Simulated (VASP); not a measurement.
## 1T-TiSTe, 2 layers, AB: relaxation and electronic structure

Aim: model 1T-TiSTe, 2 layers, AB by a slab and find how far its highest filled level lies below the vacuum.

Calculated with VASP 6.6.1; r2SCAN, no spin polarisation; plane waves and PAW (Te, Ti, S).

**1. Starting point**

The cell holds 6 atoms: 2 Te, 2 Ti and 2 S. Cell: a = 3.580 Å, b = 3.580 Å, c = 26.893 Å, α = 90.0°, β = 90.0°, γ = 120.0°. Vacuum lies along c.

**2. Surface relaxation**

All atoms relax at the fixed cell.

The input, INCAR:

```
SYSTEM = TiTeS
PREC = Normal
ENCUT = 300
EDIFF = 1E-05
NELM = 120
ISMEAR = -1
SIGMA = 0.05
LREAL = .FALSE.
ALGO = Normal
METAGGA = R2SCAN
LASPH = .TRUE.
NBANDS = 22
LORBIT = 11
LWAVE = .FALSE.
LCHARG = .FALSE.
KPAR = 2
IBRION = 2
NSW = 40
ISIF = 2
EDIFFG = -0.03
POTIM = 0.4
MAXMIX = 40
IDIPOL = 3
LDIPOL = .TRUE.
DIPOL = 0.5 0.5 0.503
```

The input, POSCAR:

```
TiTeS
1.0
    3.5800000000      0.0000000000      0.0000000000
   -1.7900000000      3.1003709455      0.0000000000
    0.0000000000      0.0000000000     26.8934986580
Te Ti S
2 2 2
Direct
    0.6666666667      0.3333333333      0.3160615176
    0.0000000000      0.0000000000      0.5585643400
    0.0000000000      0.0000000000      0.3884835705
    0.3333333333      0.6666666667      0.6309863930
    0.3333333333      0.6666666667      0.4414356600
    0.6666666667      0.3333333333      0.6839384824
```

The input, KPOINTS:

```
Automatic mesh
0
Gamma
9 9 1
0 0 0
```

Potentials, in the order of the species: Te, Ti and S (PBE family, release 64).

On the command line:

```console
$ mpirun -np 2 vasp_std
```

The log of the run:

```text
[banner, memory and clock lines left out]
running    2 mpi-ranks, on    1 nodes
 distrk:  each k-point on    1 cores,    2 groups
 distr:  one band on    1 cores,    1 groups

 POSCAR found type information on POSCAR TeTiS
 POSCAR found :  3 types and       6 ions
|                                                                             |
|               ----> ADVICE to this user running VASP <----                  |
|                                                                             |
|     You enforced a specific xc type in the INCAR file but a different       |
|     [... a line on the potential file left out ...]
|     I HOPE YOU KNOW WHAT YOU ARE DOING!                                     |
|                                                                             |

 LDA part: xc-table for (None), standard interpolation
 POSCAR, INCAR and KPOINTS ok, starting setup
 FFT: planning ... GRIDC
 FFT: planning ... GRID_SOFT
 FFT: planning ... GRID
 WAVECAR not read
 entering main loop
       N       E                     dE             d eps       ncg     rms          rms(c)
DAV:   1     0.134970819314E+03    0.13497E+03   -0.80946E+03   528   0.738E+02
DAV:   2    -0.784461627850E+02   -0.21342E+03   -0.20663E+03   766   0.199E+02
DAV:   3    -0.108732491816E+03   -0.30286E+02   -0.29646E+02   682   0.812E+01
DAV:   4    -0.109882663961E+03   -0.11502E+01   -0.11448E+01   670   0.188E+01
DAV:   5    -0.109922856460E+03   -0.40192E-01   -0.40015E-01   736   0.352E+00    0.201E+01
DAV:   6    -0.102823884322E+03    0.70990E+01   -0.71729E+01   750   0.453E+01    0.189E+01
DAV:   7    -0.100902408011E+03    0.19215E+01   -0.77710E+01   856   0.641E+01    0.112E+01
DAV:   8    -0.103089429554E+03   -0.21870E+01   -0.51105E+01   864   0.290E+01    0.109E+01
DAV:   9    -0.100395528635E+03    0.26939E+01   -0.42481E+01   848   0.288E+01    0.567E+00
DAV:  10    -0.995377291981E+02    0.85780E+00   -0.43182E+00   728   0.117E+01    0.380E+00
DAV:  11    -0.990431866894E+02    0.49454E+00   -0.10954E+00   744   0.634E+00    0.305E+00
DAV:  12    -0.990152985857E+02    0.27888E-01   -0.46112E-01   696   0.326E+00    0.185E+00
DAV:  13    -0.989985957782E+02    0.16703E-01   -0.10111E-01   728   0.176E+00    0.148E+00
DAV:  14    -0.989921756689E+02    0.64201E-02   -0.62358E-02   780   0.140E+00    0.965E-01
DAV:  15    -0.989896373495E+02    0.25383E-02   -0.13690E-01   748   0.184E+00    0.699E-01
DAV:  16    -0.989871118719E+02    0.25255E-02   -0.41206E-02   714   0.976E-01    0.407E-01
DAV:  17    -0.989901089371E+02   -0.29971E-02   -0.76068E-03   712   0.434E-01    0.475E-01
DAV:  18    -0.989899811885E+02    0.12775E-03   -0.70099E-02   784   0.121E+00    0.457E-01
DAV:  19    -0.989876634229E+02    0.23178E-02   -0.69202E-03   714   0.472E-01    0.195E-01
DAV:  20    -0.989873147857E+02    0.34864E-03   -0.49605E-03   764   0.381E-01    0.995E-02
DAV:  21    -0.989874623645E+02   -0.14758E-03   -0.63592E-04   674   0.162E-01    0.996E-02
DAV:  22    -0.989878517760E+02   -0.38941E-03   -0.63473E-04   762   0.136E-01    0.109E-01
DAV:  23    -0.989877108783E+02    0.14090E-03   -0.47410E-04   784   0.104E-01    0.521E-02
DAV:  24    -0.989878521562E+02   -0.14128E-03   -0.71513E-04   768   0.112E-01    0.339E-02
DAV:  25    -0.989880057391E+02   -0.15358E-03   -0.10114E-04   588   0.568E-02    0.385E-02
DAV:  26    -0.989880925735E+02   -0.86834E-04   -0.16369E-05   418   0.219E-02    0.433E-02
DAV:  27    -0.989880753289E+02    0.17245E-04   -0.63195E-05   480   0.346E-02    0.210E-02
DAV:  28    -0.989880802683E+02   -0.49394E-05   -0.54158E-06   300   0.131E-02
   1 F= -.98988080E+02 E0= -.98975811E+02  d E =-.989881E+02
 curvature:   0.00 expect dE= 0.000E+00 dE for cont linesearch  0.000E+00
 trial: gam= 0.00000 g(F)=  0.358E+00 g(S)=  0.000E+00 ort = 0.000E+00 (trialstep = 0.100E+01)
 search vector abs. value=  0.358E+00
 bond charge predicted
       N       E                     dE             d eps       ncg     rms          rms(c)
DAV:   1    -0.991714807345E+02   -0.18341E+00   -0.13213E+01   528   0.171E+01    0.275E+00
DAV:   2    -0.999001013150E+02   -0.72862E+00   -0.32242E+00   746   0.970E+00    0.566E+00
DAV:   3    -0.992651729731E+02    0.63493E+00   -0.37623E+00   782   0.117E+01    0.178E+00
DAV:   4    -0.992820464569E+02   -0.16873E-01   -0.30739E-01   672   0.306E+00    0.129E+00
DAV:   5    -0.992886082336E+02   -0.65618E-02   -0.17977E-01   768   0.176E+00    0.135E+00
DAV:   6    -0.992807507754E+02    0.78575E-02   -0.36800E-02   654   0.111E+00    0.104E+00
DAV:   7    -0.992701677170E+02    0.10583E-01   -0.26686E-01   750   0.236E+00    0.599E-01
DAV:   8    -0.992644415041E+02    0.57262E-02   -0.55549E-02   722   0.115E+00    0.284E-01
DAV:   9    -0.992650318243E+02   -0.59032E-03   -0.85310E-03   720   0.491E-01    0.187E-01
DAV:  10    -0.992651889211E+02   -0.15710E-03   -0.54597E-04   630   0.135E-01    0.183E-01
DAV:  11    -0.992657648401E+02   -0.57592E-03   -0.12258E-03   564   0.200E-01    0.903E-02
DAV:  12    -0.992666672993E+02   -0.90246E-03   -0.32188E-03   738   0.316E-01    0.116E-01
DAV:  13    -0.992665274291E+02    0.13987E-03   -0.10338E-03   718   0.190E-01    0.634E-02
DAV:  14    -0.992665263265E+02    0.11026E-05   -0.10775E-04   732   0.595E-02    0.450E-02
DAV:  15    -0.992669090164E+02   -0.38269E-03   -0.94355E-04   788   0.146E-01    0.112E-01
DAV:  16    -0.992668374345E+02    0.71582E-04   -0.33325E-04   724   0.953E-02    0.797E-02
DAV:  17    -0.992668630876E+02   -0.25653E-04   -0.68134E-05   616   0.403E-02    0.586E-02
DAV:  18    -0.992668810657E+02   -0.17978E-04   -0.26537E-05   500   0.330E-02    0.457E-02
DAV:  19    -0.992668676709E+02    0.13395E-04   -0.33813E-05   272   0.314E-02    0.265E-02
DAV:  20    -0.992668731133E+02   -0.54425E-05   -0.19684E-05   414   0.159E-02
   2 F= -.99266873E+02 E0= -.99254849E+02  d E =-.278793E+00
[...]
3 F= -.99380047E+02 E0= -.99371318E+02  d E =-.391967E+00
[...]
4 F= -.99429915E+02 E0= -.99422547E+02  d E =-.498676E-01
[...]
5 F= -.99432795E+02 E0= -.99425710E+02  d E =-.527483E-01
[...]
6 F= -.99432794E+02 E0= -.99425739E+02  d E =-.527470E-01
 curvature:  -0.87 expect dE=-0.789E-04 dE for cont linesearch -0.728E-05
 ZBRENT: bracketing found
 ZBRENT: accuracy reached
 trial: gam= 0.00453 g(F)=  0.907E-04 g(S)=  0.000E+00 ort =-0.795E-03 (trialstep = 0.130E+01)
 search vector abs. value=  0.851E-04
 bond charge predicted
       N       E                     dE             d eps       ncg     rms          rms(c)
DAV:   1    -0.994328724389E+02   -0.74234E-04   -0.48389E-03   528   0.324E-01    0.360E-02
DAV:   2    -0.994328767891E+02   -0.43502E-05   -0.22739E-04   636   0.975E-02    0.288E-02
DAV:   3    -0.994328616865E+02    0.15103E-04   -0.49951E-05   416   0.458E-02    0.161E-02
DAV:   4    -0.994328892063E+02   -0.27520E-04   -0.16085E-05   362   0.287E-02    0.123E-02
DAV:   5    -0.994328931856E+02   -0.39792E-05   -0.29911E-05   264   0.360E-02
   7 F= -.99432893E+02 E0= -.99425826E+02  d E =-.990274E-04
 trial-energy change:   -0.000099  1 .order   -0.000096   -0.000113   -0.000079
 step:   4.3489(harm=  4.3489)  dis= 0.00569  next Energy=   -99.432984 (dE=-0.189E-03)
 reached required accuracy - stopping structural energy minimisation
```

Wall time 6.1 min (2 MPI ranks of AMD EPYC 7R43, shared host); peak memory 0.35 GiB.

Lines that name or quote the potential files are left out of all logs, and their timing lines are given in words.

From OUTCAR (step 2):

```text
ion  position               nearest neighbor table
   1  0.667  0.333  0.316-   3 2.84   3 2.84   3 2.84
   2  0.000  0.000  0.559-   4 2.84   4 2.84   4 2.84
   3  0.000  0.000  0.388-   5 2.51   5 2.51   5 2.51   1 2.84   1 2.84   1 2.84
   4  0.333  0.667  0.631-   6 2.51   6 2.51   6 2.51   2 2.84   2 2.84   2 2.84
   5  0.333  0.667  0.441-   3 2.51   3 2.51   3 2.51
   6  0.667  0.333  0.684-   4 2.51   4 2.51   4 2.51

  LATTYP: Found a hexagonal cell.
 ALAT       =     3.5800000000
 C/A-ratio  =     7.5121504631

 Subroutine GETGRP returns: Found  6 space group operations
 (whereof  6 operations were pure point group operations)

The static configuration has the point symmetry C_3v.

 Found     12 irreducible k-points:

   k-points           NKPTS =     12   k-points in BZ     NKDIM =     12   number of bands    NBANDS=     22

   dimension x,y,z NGX =    16 NGY =   16 NGZ =  120
   dimension x,y,z NGXF=    32 NGYF=   32 NGZF=  240

   ENCUT  =  300.0 eV  22.05 Ry    4.70 a.u.   5.06  5.06 37.98*2*pi/ulx,y,z

   NELECT =      32.0000    total number of electrons

 k-points in reciprocal lattice and weights: Automatic mesh
   0.00000000  0.00000000  0.00000000       0.012
   0.11111111  0.00000000  0.00000000       0.074
   0.22222222 -0.00000000  0.00000000       0.074
   0.33333333  0.00000000  0.00000000       0.074
   0.44444444 -0.00000000  0.00000000       0.074
   0.11111111  0.11111111  0.00000000       0.074
   0.22222222  0.11111111  0.00000000       0.148
   0.33333333  0.11111111  0.00000000       0.148
   0.44444444  0.11111111  0.00000000       0.074
   0.22222222  0.22222222  0.00000000       0.074
   0.33333333  0.22222222  0.00000000       0.148
   0.33333333  0.33333333  0.00000000       0.025

 dipolmoment           0.000000      0.000000      0.024624 electrons x Angstroem

 average (electrostatic) potential at core
       1 -99.4970       2 -99.4783       3 -34.7677       4 -34.7656       5 -95.0258
       6 -95.0033

 E-fermi :  -0.3271

 k-point     1 :       0.0000    0.0000    0.0000
  band No.  band energies     occupation
    ...
      8      -3.7364      2.00000
      9      -3.7281      2.00000
     10      -3.7281      2.00000
     11      -2.8655      2.00000
     12      -2.0310      2.00000
     13      -0.1399      0.04624
     14      -0.1399      0.04624
     15      -0.1343      0.04145
     16      -0.1343      0.04145
     17       0.4991      0.00000
    ...

 k-point     2 :       0.1111    0.0000    0.0000
  band No.  band energies     occupation
    ...
     12      -1.8688      2.00000
     13      -0.9518      1.99999
     14      -0.8992      1.99998
     15      -0.5302      1.96621
     16      -0.5014      1.94064
     17       0.1892      0.00007
     18       0.2312      0.00003
     19       0.8049      0.00000
     20       0.8605      0.00000
     21       1.1216      0.00000
    ...

 k-point     3 :       0.2222   -0.0000    0.0000
  band No.  band energies     occupation
    ...
     12      -2.6566      2.00000
     13      -2.0679      2.00000
     14      -1.7346      2.00000
     15      -1.0050      2.00000
     16      -0.9667      1.99999
     17      -0.0230      0.00456
     18       0.0506      0.00105
     19       0.9453      0.00000
     20       0.9917      0.00000
     21       1.0456      0.00000
    ...

  Total        0.6507178      0.6507178      0.2553984      0.0000000      0.0000000      0.0000000
  in kB        3.4926840      3.4926840      1.3708336      0.0000000      0.0000000      0.0000000
  external PRESSURE =       2.7854005 kB  Pullay stress =       0.0000000 kB

  energy-cutoff  :      300.00
  volume of cell :      298.50
      direct lattice vectors                 reciprocal lattice vectors
     3.580000000  0.000000000  0.000000000     0.279329609  0.161271025  0.000000000
    -1.790000000  3.100370945  0.000000000     0.000000000  0.322542050  0.000000000
     0.000000000  0.000000000 26.893498658     0.000000000  0.000000000  0.037183708

 POSITION                                       TOTAL-FORCE (eV/Angst)
 -----------------------------------------------------------------------------------
      1.79000      1.03346      8.61351        -0.000000     -0.000000     -0.023067
      0.00000      0.00000     15.14927        -0.000000     -0.000000      0.008202
      0.00000      0.00000     10.48211        -0.000000      0.000000     -0.011886
     -0.00000      2.06691     17.02133        -0.000000      0.000000      0.018118
     -0.00000      2.06691     11.70402         0.000000      0.000000     -0.009658
      1.79000      1.03346     18.23387         0.000000     -0.000000      0.018291
 -----------------------------------------------------------------------------------
    total drift:                               -0.000005     -0.000026      0.003748

  FREE ENERGIE OF THE ION-ELECTRON SYSTEM (eV)
  ---------------------------------------------------
  free  energy   TOTEN  =       -99.4328931856 eV

  energy  without entropy=      -99.4187582650  energy(sigma->0) =      -99.42582573

 reached required accuracy - stopping structural energy minimisation

 vacuum level on the upper side and lower side of the slab         4.880         4.453

 total charge
# of ion       s       p       d       tot
------------------------------------------
    1        1.398   2.023   0.039   3.460
    2        1.401   2.014   0.040   3.455
    3        0.418   0.681   2.393   3.493
    4        0.420   0.685   2.394   3.499
    5        1.339   2.427   0.000   3.767
    6        1.339   2.430   0.000   3.768
--------------------------------------------------
tot          6.315  10.260   4.866  21.441

[... 3 further parts left out ...]
```

This run has no spin polarisation, so a moment on Ti, if there is one, isn't seen. The PAW data sets were made with PBE, which is usual practice but a small mismatch for other functionals. The data set Ti keeps the semicore shell frozen, which is cheaper and a little less accurate. The run keeps the 6 symmetry operations of its start, so it cannot find a distortion of lower symmetry.

Step by step:

```
step  energy less that of the first step (eV)  largest force (eV/Å)
   1                                   0.0000                1.7678
   2                                  -0.2788                0.9928
   3                                  -0.3920                0.7028
   4                                  -0.4418                0.1806
   5                                  -0.4447                0.0370
   6                                  -0.4447                0.0350
   7                                  -0.4448                0.0231
```

The atoms that moved most (Å):

```
atom     dx     dy      dz  length
  S5  0.000  0.000  -0.168   0.168
  S6  0.000  0.000  -0.160   0.160
 Te2  0.000  0.000   0.128   0.128
 Te1  0.000  0.000   0.114   0.114
 Ti4  0.000  0.000   0.052   0.052
 Ti3  0.000  0.000   0.034   0.034
```

The relaxed structure:

```
Te Ti S
1.0
     3.58000    0.00000    0.00000
    -1.79000    3.10037    0.00000
     0.00000    0.00000   26.89350
Te Ti S
2 2 2
Direct
  0.66667 0.33333 0.32028
  0.00000 0.00000 0.56331
  0.00000 0.00000 0.38976
  0.33333 0.66667 0.63292
  0.33333 0.66667 0.43520
  0.66667 0.33333 0.67800
```

Numbers from this step:

- electronic cycles: 86
- electrons: 32
- free energy (TOTEN): -99.4329 eV
- energy at zero smearing: -99.4258 eV
- Fermi energy: -0.3271 eV
- labelled metallic, from the levels on this mesh: yes
- dipole moment: 0, 0, 0.02462 e·Å

The run ended after 7 ionic steps, 0.445 eV below its first step, once the forces on the free atoms met EDIFFG = -0.03.

Only the dipole across the slab is computed (IDIPOL = 3); zeros along the plane are no results.

VASP counts the dipole in electrons times Å, so a positive number points the physical dipole along −c.

[end of part 1 of 3]

[Lines on the potential files, build, host, timing and source positions are cut from VASP's logs without a mark.]

[Logs are printed without paths, hosts, clocks, repeated set-up lines and the standing remarks that a program may print on its own settings, such as how far it seeks lower states.]

[Hosts, paths, dates, database ids (printed as entryN), source tags and the programs' standing remarks are cut or masked in the printed files.]

[In band tables of VASP the shares of atoms and orbitals are scaled to a sum of 1 inside the atoms' spheres.]

[Runs that stopped without an error message from VASP are left out.]
